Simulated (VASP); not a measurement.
# Al6Ir: relaxation of cell and atoms with PBE

The system is Al6Ir.

```
CELL_PARAMETERS angstrom
3.63700 2.09982 2.24500
-3.63700 2.09982 2.24500
0.00000 -4.19965 2.24500
ATOMIC_POSITIONS crystal
Al 0.57140 0.28570 0.14290
Al 0.28570 0.14290 0.57140
Al 0.14290 0.57140 0.28570
Al 0.85710 0.42860 0.71430
Al 0.42860 0.71430 0.85710
Al 0.71430 0.85710 0.42860
Ir 0.00000 0.00000 0.00000
```

The cell was built by a generator and needn't be a form met in nature.

```
Program                : VASP 6.6.1
Task                   : relaxation of cell and atoms
Functional             : PBE
Potentials or basis    : VASP PAW PBE potentials, release 64 (Al, Ir)
Cutoff                 : 520 eV
k mesh                 : 4 × 4 × 4
Occupations            : gaussian, width 0.15 eV
Spin                   : no spin polarisation
Further INCAR settings : PREC = Normal; ALGO = Fast; EDIFF = 0.0001; IBRION = 2; EDIFFG = -0.08; NSW = 24; ISIF = 3
```

* Relaxed volume: 15.21 Å³/atom
* Relaxed cell: a = 4.815 Å, b = 4.815 Å, c = 4.815 Å, α = 99.50°, β = 99.50°, γ = 99.50°
* Space group after relaxing (to 0.05 Å): R-3 (No. 148)
* Energy gained by relaxing: 13.4 meV/atom
* Ionic steps: 6
* Pressure after relaxing: 0.1 GPa
* Largest force after relaxing: 0.068 eV/Å
* Band gap on the k mesh: none (metal or under the smearing width)

Forces in eV/Å, atoms in the order of the input:
```
Al   0.017 -0.038  0.054
Al  -0.042  0.004  0.054
Al   0.025  0.034  0.054
Al  -0.025 -0.034 -0.054
Al  -0.017  0.038 -0.054
Al   0.042 -0.004 -0.054
Ir   0.000  0.000  0.000
```

Stress tensor (GPa, compression positive):
```
 0.21  0.00  0.00
 0.00  0.21  0.00
 0.00  0.00 -0.11
```

The path:
| step | energy change (eV) | largest force (eV/Å) | pressure (GPa) | volume (Å³) |
| --- | --- | --- | --- | --- |
| 1 | 0.0000 | 0.3527 | 3.88 | 102.87 |
| 2 | -0.0573 | 0.2404 | -2.31 | 108.26 |
| 3 | -0.0636 | 0.2641 | -0.86 | 106.96 |
| 4 | -0.0832 | 0.1476 | -0.45 | 106.69 |
| 5 | -0.0907 | 0.1024 | 0.07 | 106.40 |
| 6 | -0.0939 | 0.0680 | 0.10 | 106.47 |

Final structure:
```
Al Ir
1.0
     3.67530    2.12194    2.27539
    -3.67530    2.12194    2.27539
     0.00000   -4.24387    2.27539
Al Ir
6 1
Cartesian
  1.0723 1.1764 2.2530
  0.4826 -1.5168 2.2530
  -1.5549 0.3404 2.2530
  1.5549 -0.3404 4.5732
  -1.0723 -1.1764 4.5732
  -0.4826 1.5168 4.5732
  0.0000 0.0000 6.8262
```

Levels at points of the mesh, in eV from the Fermi level:
```tsv
k point	band 11	band 12	band 13	band 14	band 15	band 16
(0.00, 0.00, 0.00)	-1.60	-1.60	-1.27	-0.34	-0.34	1.00
(0.50, 0.00, 0.00)	-1.80	-1.70	-1.61	0.14	0.75	0.83
(0.50, 0.50, 0.00)	-2.62	-1.98	-1.15	0.37	0.87	1.77
(0.50, 0.50, 0.50)	-2.13	-2.13	-1.18	2.62	3.37	3.37
```

Wall time 44 s on 1 thread of Intel(R) Xeon(R) Platinum 8488C (Sapphire Rapids) (shared host), peak memory 0.17 GiB.

Caveat: the relaxation stopped at a loose force limit of 0.08 eV/Å, so its end isn't a converged minimum. The run has no spin-orbit coupling, so splittings on Ir are missing.
